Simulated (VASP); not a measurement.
The input files of a VASP run:

**POSCAR**
```
Ni3Si
1
    3.5802000000     0.0000000000     0.0000000000
    0.0000000000     3.5802000000     0.0000000000
    0.0000000000     0.0000000000     3.5802000000
Si Ni
1 3
Selective dynamics
Direct
  0.0335176806   0.0139657002   0.0000000000 F F F
  0.0000000000   0.5000000000   0.5000000000 F F F
  0.5000000000   0.0000000000   0.5000000000 F F F
  0.5000000000   0.5000000000   0.0000000000 F F F
```

INCAR:
```
SYSTEM = Ni3Si
PREC = Accurate
ENCUT = 400
EDIFF = 1E-6
NELM = 100
ALGO = Normal
LREAL = .FALSE.
LASPH = .TRUE.
ISMEAR = 1
SIGMA = 0.1
GGA = PE
LMAXMIX = 4
LWAVE = .FALSE.
LCHARG = .FALSE.
ISIF = 2
IBRION = 2
NSW = 40
EDIFFG = -0.01
```

File KPOINTS:
```
Automatic mesh
0
Gamma
7 7 7
0 0 0
```

POTCAR, in this order: Si Ni (PBE.64 set). Program: vasp_std.

What VASP printed:

File standard output:
```
 POSCAR found type information on POSCAR SiNi
 POSCAR found :  2 types and       4 ions
 Reading from existing POTCAR
 Reading from existing POTCAR
 LDA part: xc-table for (Slater+PW92), standard interpolation
 POSCAR, INCAR and KPOINTS ok, starting setup
 WAVECAR not read
 entering main loop
       N       E                     dE             d eps       ncg     rms          rms(c)
DAV:   1     0.177386757473E+03    0.17739E+03   -0.13336E+04  4200   0.175E+03
DAV:   2    -0.176025578122E+02   -0.19499E+03   -0.18782E+03  4200   0.340E+02
DAV:   3    -0.269350271883E+02   -0.93325E+01   -0.89663E+01  4663   0.983E+01
DAV:   4    -0.271587364265E+02   -0.22371E+00   -0.22191E+00  4790   0.135E+01
DAV:   5    -0.271674971332E+02   -0.87607E-02   -0.87553E-02  5023   0.251E+00    0.184E+01
DAV:   6    -0.275437702548E+02   -0.37627E+00   -0.58376E+01  4752   0.123E+02    0.183E+01
DAV:   7    -0.235922513723E+02    0.39515E+01   -0.17122E+01  4726   0.688E+01    0.359E+00
DAV:   8    -0.236235793815E+02   -0.31328E-01   -0.91693E-01  6066   0.161E+01    0.301E+00
DAV:   9    -0.235824796793E+02    0.41100E-01   -0.28369E-01  5632   0.200E+01    0.189E+00
DAV:  10    -0.235552905221E+02    0.27189E-01   -0.58791E-02  5785   0.771E+00    0.471E-01
DAV:  11    -0.235551542676E+02    0.13625E-03   -0.97044E-03  6220   0.223E+00    0.452E-01
DAV:  12    -0.235536780518E+02    0.14762E-02   -0.40390E-03  6006   0.221E+00    0.119E-01
DAV:  13    -0.235536743055E+02    0.37463E-05   -0.45991E-04  6198   0.496E-01    0.337E-02
DAV:  14    -0.235536679181E+02    0.63874E-05   -0.41305E-05  4655   0.829E-02    0.129E-02
DAV:  15    -0.235536647256E+02    0.31924E-05   -0.43064E-06  4791   0.308E-02    0.418E-03
DAV:  16    -0.235536644879E+02    0.23776E-06   -0.10965E-06  2410   0.129E-02
   1 F= -.23553664E+02 E0= -.23554961E+02  d E =-.235537E+02
 curvature:   0.00 expect dE= 0.000E+00 dE for cont linesearch  0.000E+00
 trial: gam= 0.00000 g(F)=  0.000E+00 g(S)=  0.000E+00 ort = 0.000E+00 (trialstep = 0.100E+01)
 search vector abs. value=  0.100E-09
 reached required accuracy - stopping structural energy minimisation
```

**OUTCAR**
```
------------------------ aborting loop because EDIFF is reached ----------------------------------------
  FORCE on cell =-STRESS in cart. coord.  units (eV):
  Direction    XX          YY          ZZ          XY          YZ          ZX
  --------------------------------------------------------------------------------------
  Total       -3.1647414     -3.2357435     -3.2536155      0.1155825      0.0000000      0.0000000
  in kB     -110.4910120   -112.9699146   -113.5938838      4.0353473      0.0000000      0.0000000
  external PRESSURE =    -112.3516035 kB  Pullay stress =       0.0000000 kB
  volume of cell :       45.89
      direct lattice vectors                 reciprocal lattice vectors
     3.580200000  0.000000000  0.000000000     0.279314005  0.000000000  0.000000000
     0.000000000  3.580200000  0.000000000     0.000000000  0.279314005  0.000000000
     0.000000000  0.000000000  3.580200000     0.000000000  0.000000000  0.279314005
 POSITION                                       TOTAL-FORCE (eV/Angst)
 -----------------------------------------------------------------------------------
      0.12000      0.05000      0.00000        -0.431614     -0.185739      0.000000
      0.00000      1.79010      1.79010        -0.025932      0.088296      0.000000
      1.79010      0.00000      1.79010         0.224327     -0.012032      0.000000
      1.79010      1.79010      0.00000         0.233219      0.109474      0.000000
 -----------------------------------------------------------------------------------
    total drift:                               -0.000034     -0.000010     -0.000000
  FREE ENERGIE OF THE ION-ELECTRON SYSTEM (eV)
  ---------------------------------------------------
  free  energy   TOTEN  =       -23.5536644879 eV

  energy  without entropy=      -23.5575553626  energy(sigma->0) =      -23.55496145

 reached required accuracy - stopping structural energy minimisation
```
(Selected blocks of OUTCAR.)

### Question
Read input and log: which fault does this run have?
(A) selective dynamics freezes every atom
(B) NBANDS is too small to hold all electrons
(C) simple mixing (IMIX = 1) with AMIX above 1 overshoots
(D) a line-mode KPOINTS file was used for a self-consistent run

### Answer
A, selective dynamics freezes every atom. The run ends without an error. Against the sound run, the energy per atom (σ→0) rises by 0.007 eV/atom; the pressure goes up by 0.71 GPa; the largest force increases by 0.460 eV/Å.

To mend it, correct POSCAR.
POSCAR:
```
Ni3Si
1
    3.5802000000     0.0000000000     0.0000000000
    0.0000000000     3.5802000000     0.0000000000
    0.0000000000     0.0000000000     3.5802000000
Si Ni
1 3
Direct
  0.0335176806   0.0139657002   0.0000000000
  0.0000000000   0.5000000000   0.5000000000
  0.5000000000   0.0000000000   0.5000000000
  0.5000000000   0.5000000000   0.0000000000
```
The mended run (PBE GGA, plane waves, VASP's PBE PAW potentials (set 64)) converges, and its OSZICAR ends with
```
   5 F= -.23583188E+02 E0= -.23584524E+02  d E =-.839527E-02
```

The compound is Ni3Si in the L1_2 structure. The cell was not relaxed at this level, atoms are displaced from their ideal sites. The run is not spin-polarised, so no magnetic state was tried.
